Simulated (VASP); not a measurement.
VASP runs on Sb$_{2}$S$_{3}$ (space group Pnma) share one base input (PBE GGA, plane waves, VASP's PBE PAW potentials (set 64)) and change the settings named in each case.

File KPOINTS:
```
Automatic mesh
0
Gamma
1 3 1
0 0 0
```

INCAR:
```
! general
SYSTEM  = Sb2S3
PREC    = Accurate
ENCUT   = 300
LREAL   = Auto
LASPH   = T

! electronic loop
EDIFF   = 1E-6
NELM    = 100
ALGO    = Normal
LMAXMIX = 4

! smearing
ISMEAR  = -1
SIGMA   = 0.05

! functional
GGA     = PE

! ions
ISIF    = 2

! output
LWAVE   = F
LCHARG  = F
```

POSCAR:
```
Sb2S3
1.0
 12.0137020000   0.0000000000   0.0000000000
  0.0000000000   3.9143200000   0.0000000000
  0.0000000000   0.0000000000  11.5728850000
Sb S
8 12
Cartesian
 10.2999474097   2.9357400000   5.3881037983
  1.7137545903   0.9785800000   6.1847812017
  7.7206055903   0.9785800000  11.1745462983
  4.2930964097   2.9357400000   0.3983387017
 11.6165290119   0.9785800000   2.0030349358
  0.3971729881   2.9357400000   9.5698500642
  6.4040239881   2.9357400000   7.7894774358
  5.6096780119   0.9785800000   3.7834075642
 10.5231619929   2.9357400000   0.7113852409
  1.4905400071   0.9785800000  10.8614997590
  7.4973910071   0.9785800000   6.4978277410
  4.5163109929   2.9357400000   5.0750572590
  0.5831450951   2.9357400000   4.3887851786
 11.4305569049   0.9785800000   7.1840998215
  5.4237059049   0.9785800000  10.1752276785
  6.5899960951   2.9357400000   1.3976573214
  3.6071140255   0.9785800000   2.1820674667
  8.4065879745   2.9357400000   9.3908175332
  2.3997369745   2.9357400000   7.9685099667
  9.6139650255   0.9785800000   3.6043750332
```

POTCAR, in this order: Sb S (PBE.64 set). Program: vasp_std.

```json
[
 {"change": "base run", "E(σ→0) (eV/atom)": "-4.3785"},
 {"change": "NEDOS = 601, KPOINTS 2×6×2 Γ-centred mesh", "E(σ→0) (eV/atom)": "-4.3822"},
 {"change": "NEDOS = 601, KPOINTS 2×5×2 Γ-centred mesh", "E(σ→0) (eV/atom)": "-4.3824"},
 {"change": "NEDOS = 601, KPOINTS 2×5×2 Γ-centred mesh", "E(σ→0) (eV/atom)": "-4.3824"}
]
```
 Energies of different potentials or functionals have different zeros. Unless said otherwise, spin-orbit coupling is left out, though it shifts the bands of the heavy elements here.

Left out are runs that ran out of time, are held back, or changed the cell or the kind of run, fixed moments of cells without a moment, rows past the twelfth, gaps on odd meshes, pressures of charged cells and columns that move by less than the noise.

The structure comes from a computed database's Sb2S3 entry. The cell was not relaxed at this level, its lattice was scaled by up to 2.5 %.
